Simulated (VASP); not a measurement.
Input:

```xyz
2
Lattice="0.0000 2.4889 2.4889 2.4889 0.0000 2.4889 2.4889 2.4889 0.0000" Properties=species:S:1:pos:R:3 pbc="T T T"
Eu     0.0000     0.0000     0.0000
O      2.4889     2.4889     2.4889
```

Level of theory: PBE GGA, VASP's PBE PAW potentials (set 64) (plane waves; VASP 6.6.1). Settings: 600 eV cut-off, 8×8×8 Γ-centred mesh, Gaussian smearing of 0.050 eV, potentials Eu_2 O.

The 4f electrons are frozen in the core of the lanthanide potential, so 4f levels, which can set the real gap, and their magnetism are missing.

Each row applies one change to this cell, which was relaxed at other settings and keeps the small stress of the first row; at a fixed cut-off the stress holds a Pulay part, so it need not integrate to ΔE exactly. Stress is in GPa, positive when the cell is compressed; gaps are those on the k-mesh, and 0.00 means metallic.

| change | ΔE (meV/atom) | σxx | σyy | σzz | largest shear component, with its sign (GPa) | gap (eV) |
|---|---|---|---|---|---|---|
| none | 0.0 | -0.10 | -0.10 | -0.10 | 0.00 | 2.72 |
| uniaxial strain of -4.0 % along z | 22.3 | 2.02 | 2.02 | 12.28 | 0.00 | 2.28 |
| isotropic strain of +1.0 % | 4.3 | -3.21 | -3.21 | -3.21 | 0.00 | 2.79 |
| uniaxial strain of +1.0 % along x | 1.0 | -2.31 | -0.55 | -0.55 | 0.00 | 2.71 |
| shear strain γ_xy = +3.0 % | 2.4 | -0.06 | -0.06 | -0.11 | -1.66 | 2.69 |

Failed runs are left out, and for metals the shear rows, which the mesh's noise covers.

The compound is EuO in the rock salt structure.
